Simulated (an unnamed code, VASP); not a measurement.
# SnTeSe: VASP beside the unnamed code, part 2 of 2

Aim: how closely do two programs agree when they are given the same cell, functional and k mesh? The cell is taken from a series of runs on this material, whose earlier steps may have relaxed, scaled, displaced or heated it; both programs get it as it stands.

VASP 6.6.1 and the unnamed code.

So far: The starting structure; VASP: zone-centre phonons, PBE.

## 3. The unnamed code: zone-centre phonons, PBE

Level of this step: the unnamed code beside VASP: Kohn-Sham DFT, plane waves, PBE (unnamed code).

The unnamed code runs on its PAW soft_1 files.

The same cell, functional, mesh and smearing now go to the unnamed code, which takes its cutoff from its data sets.

input.yaml reads:

```yaml
crystal:
  lattice:
    - [4.0325384015, 0.0, 0.0]
    - [-2.0162692007, 3.4577036608, 0.0]
    - [0.0, 0.0, 30.0]
  atoms:
    - { symbol: Sn, position: [0.0005977389, 0.0011954777, 0.3352226253] }
    - { symbol: Se, position: [0.333890044, 0.6677800881, 0.3871058323] }
    - { symbol: Te, position: [0.6655122171, 0.3310244342, 0.2743382089] }
  periodic: [true, true, false]
kpoints:
  mp_grid: { grid: [12, 12, 1] }
hamiltonian:
  xc: pbe
  pseudopotentials: { kind: paw, paw: { folder: soft_1 } }
scf:
  occupations: { method: methfessel_paxton, width: 0.2 }
output:
  eigenvalues: true
phonons:
  method: dfpt
```

On the command line:

```console
$ dft run input.yaml --threads 8 --pin off --max-ram 16384MiB --backend cpu --events-out ev --progress --plain --runs-dir out
```

Numbers of over 12 decimals in the logs are rounded to 6 here.

Output:

```text
zone centre: on kpoints.mp_grid the ground state, and the responses unless they are solved on pairs of k-points, stand on 43 of the mesh's 144 k-points, reduced under 2 symmetry operations, with k and −k counted as one. Each operation leaves every solved displacement unchanged or reverses it
Engine: dft, x86_64-unknown-linux-gnu
Pseudopotentials: kind: paw
Pseudopotential: Sn, paw, valence charge 14, recommended cutoff 420 eV (normal), soft_1/Sn.paw
Pseudopotential: Se, paw, valence charge 16, recommended cutoff 420 eV (normal), soft_1/Se.paw
Pseudopotential: Te, paw, valence charge 16, recommended cutoff 420 eV (normal), soft_1/Te.paw
Functional definition: PBE
  parameter kappa = 0.804
  parameter beta = 0.066725
  exchange = pbe_x(kappa = kappa, mu = beta*pi^2/3)
  correlation = pbe_c(beta = beta)
Crystal: 3 atoms, lattice volume = 418.300 Å³
Basis set: ecut = 420 eV, 8229 PW (Γ), exchange–correlation on 54×54×432 points (8 copies of the dense FFT grid, shifted against one another)
Bands: 28, of which v1, the nominal top of the filled ones, is band 23 counted from 1 (22 counted from 0)
Symmetry: 2 space group operations
k-points: 43 of 144 (time reversal used)
Non-local potential: Sn, projectors of the file, l = 0: 2, l = 1: 2, l = 2: 2, l = 3: 1
Non-local potential: Se, projectors of the file, l = 0: 2, l = 1: 2, l = 2: 3, l = 3: 1
Non-local potential: Te, projectors of the file, l = 0: 2, l = 1: 2, l = 2: 2, l = 3: 1
PAW form: soft (Blöchl's): semilocal exchange-correlation on the pseudo side does not see the compensation charge
PAW one-centre angular grid: Sn, 590 points (default); XC on 64 Gauss nodes
PAW one-centre angular grid: Se, 590 points (default); XC on 64 Gauss nodes
PAW one-centre angular grid: Te, 590 points (default); XC on 64 Gauss nodes
Initial density: superposition of atomic densities (neutral atoms: chi_scale 0, normalization atom)
Initial wavefunctions: pseudopotential atomic-orbital guess
Functional: x = pbe(κ = 0.804, μ = 0.219515), c = pbe(β = 0.066725)
iter 1 solved again at ethr=1.92e-3 eV; its pass at ethr=3.10e-3 eV (dr2=8.83e-1 eV) is discarded
SCF iter   1: F=—  HF=-18474.147539 eV  |F-HF|=—  |Δ(HF+E_count)|=         —  Δρ=1.11e-2  dr2=8.95e-1  ethr=1.92e-3  ⟨swp⟩=1.1  Hψ=9504  notcnv=0
preconditioner: auto → LDOS  [metal: Δε(μ)=0.001 eV  Ē_g=8.965 eV  σ=0.200 eV  W_gap=0.01  n_scr=48 (ndim 8)  ℏωp=7.3 eV  f_vac=0.754  D(μ)=0.97/eV (n_scr^D=6)  β→1.0]
SCF iter   2: F=—  HF=-18474.075179 eV  |F-HF|=—  |Δ(HF+E_count)|=   7.24e-2  S|Δr|=    0.00e0  Δρ=6.79e-3  dr2=8.92e-1  ethr=1.92e-3  ⟨swp⟩=4.1  Hψ=3123  notcnv=0  defer=9
SCF iter   3: F=—  HF=-18473.957543 eV  |F-HF|=—  |Δ(HF+E_count)|=   1.18e-1  S|Δr|=    0.00e0  Δρ=1.33e-3  dr2=3.04e-2  ethr=1.92e-3  ⟨swp⟩=2.8  Hψ=2073  notcnv=0  defer=11
SCF iter   4: F=—  HF=-18473.955697 eV  |F-HF|=—  |Δ(HF+E_count)|=   1.85e-3  S|Δr|=    0.00e0  Δρ=5.11e-4  dr2=3.08e-3  ethr=6.61e-5  ⟨swp⟩=3.4  Hψ=2423  notcnv=0  defer=11
SCF iter   5: F=—  HF=-18473.955156 eV  |F-HF|=—  |Δ(HF+E_count)|=   5.41e-4  S|Δr|=    0.00e0  Δρ=1.15e-4  dr2=1.35e-4  ethr=6.70e-6  ⟨swp⟩=2.7  Hψ=1875  notcnv=0  defer=11
SCF iter   6: F=—  HF=-18473.955199 eV  |F-HF|=—  |Δ(HF+E_count)|=   4.26e-5  S|Δr|=    0.00e0  Δρ=3.65e-5  dr2=1.25e-5  ethr=2.94e-7  ⟨swp⟩=3.3  Hψ=2580  notcnv=0  defer=11
SCF iter   7: F=—  HF=-18473.955202 eV  |F-HF|=—  |Δ(HF+E_count)|=   3.31e-6  S|Δr|=    0.00e0  Δρ=1.04e-5  dr2=5.21e-7  ethr=2.72e-8  ⟨swp⟩=3.4  Hψ=2225  notcnv=0  defer=11
SCF iter   8: F=—  HF=-18473.955250 eV  |F-HF|=—  |Δ(HF+E_count)|=   4.74e-5  S|Δr|=    0.00e0  Δρ=2.66e-6  dr2=3.82e-8  ethr=1.13e-9  ⟨swp⟩=3.7  Hψ=2462  notcnv=0  defer=11
SCF iter   9: F=—  HF=-18473.955250 eV  |F-HF|=—  |Δ(HF+E_count)|=   3.46e-8  S|Δr|=    0.00e0  Δρ=9.06e-7  dr2=3.04e-9  ethr=8.31e-11  ⟨swp⟩=3.0  Hψ=2406  notcnv=0  defer=11
SCF iter  10: F=—  HF=-18473.955250 eV  |F-HF|=—  |Δ(HF+E_count)|=   3.60e-8  S|Δr|=    0.00e0  Δρ=2.10e-7  dr2=1.30e-10  ethr=6.60e-12  ⟨swp⟩=3.8  Hψ=2764  notcnv=0  defer=11
SCF iter  11: F=—  HF=-18473.955250 eV  |F-HF|=—  |Δ(HF+E_count)|=   4.95e-9  S|Δr|=    0.00e0  Δρ=4.60e-8  dr2=1.63e-11  ethr=1.00e-12  ⟨swp⟩=2.6  Hψ=1951  notcnv=0  defer=11
SCF iter  12: F=-18473.955250 eV  HF=-18473.955250 eV  |F-HF|=2.55e-11  |Δ(HF+E_count)|=  5.35e-10  S|Δr|=    0.00e0  Δρ=8.86e-9  dr2=5.18e-13  ethr=1.00e-12  ⟨swp⟩=16.0  Hψ=8244  notcnv=0
SCF 1 converged in 12 iterations: F = -18473.955250 eV  dr2 = 5.18e-13
  greatest PAW one-centre occupation: 1.000 electrons in one spin orbital (limit 2), on the Se atom at site 1 (counted from 0), in its partial waves of l = 2
DFPT response loops at Γ: preconditioner auto → none (partly filled bands, converged f_vac=0.759); β = 0.50; Broyden in place of MSR1
SCF converged after 12 iterations
Stability not checked: this state was not tested for a lower state beside it, because cold or Methfessel-Paxton smearing, or corrected tetrahedra, fill the levels in a way that the test cannot read (fill_not_monotonic; see scf.lower_state_search)
Free energy (F): -18473.955250 eV
Harris-Foulkes:  -18473.955250 eV  (|F-HF|=2.55e-11)
Internal energy: -18473.953988 eV  (E = F + TS)
E sigma→0 (E₀):  -18473.954934 eV
Entropy (-TS):   -0.001262 eV (-0.421 meV/atom)
Fermi energy:    -5.269273 eV
Step filling:    the computed levels leave a gap of 0.0189 eV = 0.1 smearing widths at the electron count; against every level under it full and every level over it empty, smearing changes F+E_penalty+E_count by -1.230 meV and its σ→0 estimate by -0.914 meV
--- Per-component energies (eV) ---
  E_band       = -1375.015837
  E_kinetic    = 449.030520
  E_local      = -84817.809739  (includes V_loc(G=0)·N_el)
  E_nonlocal   = -143.392644
  E_hartree    = 42158.811708
  E_xc         = -331.548233
  E_vxc        = -270.093622  (∫ρ·V_xc dr)
  E_paw        = -11172.473738  (= ΣΔE_a)
  E_vpaw       = -910.373792  (= ΣTr[D̂ρ^β])
  E_aug_tail   = 0.000029  (compensation charges beyond the density's cutoff)
  E_ewald      = 35383.428108
  E_smearing   = -0.001262  (= −TS)
  E_closure    = 0.000000  (closes the sum)
  Σ components = -18473.955250   (vs F -18473.955250, Δ=0.00e0)
--- Band table (eV; the first three rows and the last of 43) ---
  k-point 0: bands = [... 19 lower, -6.4621, -6.4238, -5.2647, -5.1918, -4.6412, -2.6050, -1.7439 (-1.7439°), -1.6880, ... 1 higher]
  k-point 1: bands = [... 19 lower, -6.8018, -6.5999, -5.7314, -5.3017, -4.2464, -2.3120, -1.6910 (-1.6910°), -1.5934, ... 1 higher]
  k-point 2: bands = [... 19 lower, -6.9231, -6.8103, -6.5249, -5.4178, -3.9904, -2.3153, -1.2452 (-1.2452°), -1.0479, ... 1 higher]
  k-point 42: bands = [... 19 lower, -8.7890, -8.0238, -6.8696, -6.1574, -4.2772, -1.5527, -0.6960, -0.2383, ... 1 higher]
  ° read free of the cell's end (the report's vacuum.weakly_bound_levels)
--- Phonons (Γ-DFPT): 9 representative perturbations + reference, on 43 of 144 k-points (Σ response iterations 32) ---
  k mesh reduced under 2 symmetry operations, with k and −k counted as one. Each operation leaves every solved displacement unchanged or reverses it
  ASR residual: 1.547e-4 → 0.000e0 eV/Å²; symmetrization residual: 3.709e-5 eV/Å²
  ASR residual per site (eV/Å²): 1.55e-4 2.07e-5 4.57e-5
  Γ frequencies (cm⁻¹): 0.00 0.00 0.00 75.85 78.40 111.83 114.87 130.54 206.04
  non-analytic LO–TO correction: not included (Born effective charges unavailable; polar crystals: no LO–TO splitting at Γ)
```

Run time: 58 s. Hardware: 8 threads of AMD EPYC 7B13 (Zen 3), shared host; peak memory 2.3 GiB.

Reading the cycles: dr2 is the Hartree energy of the density residual (eV), the measure of convergence; HF is the Harris–Foulkes estimate of the energy, which meets the free energy F at convergence.

## 4. Side by side

Known differences besides the potentials themselves: the unnamed code cuts the interaction across the vacuum, VASP repeats the sheet without a dipole correction; the data sets hold 46 valence electrons in the unnamed code (on its PAW soft_1 files) and 26 in VASP; the cutoff is 420 eV in the unnamed code and 500 eV in VASP. Total energies have different zeros and are not compared.

Compared:

| quantity | unnamed code | VASP | difference |
| --- | --- | --- | --- |
| optical mode 1 (cm⁻¹) | 75.8 | 75.9 | -0.01 % |
| optical mode 2 (cm⁻¹) | 78.4 | 78.5 | -0.08 % |
| optical mode 3 (cm⁻¹) | 111.8 | 111.4 | +0.37 % |
| optical mode 4 (cm⁻¹) | 114.9 | 114.4 | +0.37 % |
| optical mode 5 (cm⁻¹) | 130.5 | 130.9 | -0.28 % |
| optical mode 6 (cm⁻¹) | 206.0 | 206.4 | -0.19 % |

Modes are paired by rising frequency, not by their patterns, so a pair may set unlike modes beside each other; they are those without the splitting of longitudinal modes. Where the cell holds vacuum, a pressure given here is an average over it and none of the material.

## 5. Outcome

| Item | Value |
| --- | --- |
| r.m.s. difference of the optical zone-centre modes, each program's sorted by frequency (zone-centre phonons, PBE) | 0.33 cm⁻¹ |

In words: The r.m.s. difference of the optical zone-centre modes, each program's sorted by frequency is 0.33 cm⁻¹ (zone-centre phonons, PBE). The data sets hold unlike numbers of valence electrons (46 in the unnamed code and 26 in VASP), so part of the differences may come from the potentials. How closely two codes agree says nothing of how well the functional describes the real material.

[Lines on the potential files, build, host, timing and source positions are cut from VASP's logs without a mark.]

[Logs are printed without paths, hosts, clocks, repeated set-up lines and the standing remarks that a program may print on its own settings, such as how far it seeks lower states.]

[Hosts, paths, dates, database ids (printed as entryN), source tags and the programs' standing remarks are cut or masked in the printed files.]

[VASP runs that did not converge can be left out without a line of their own.]
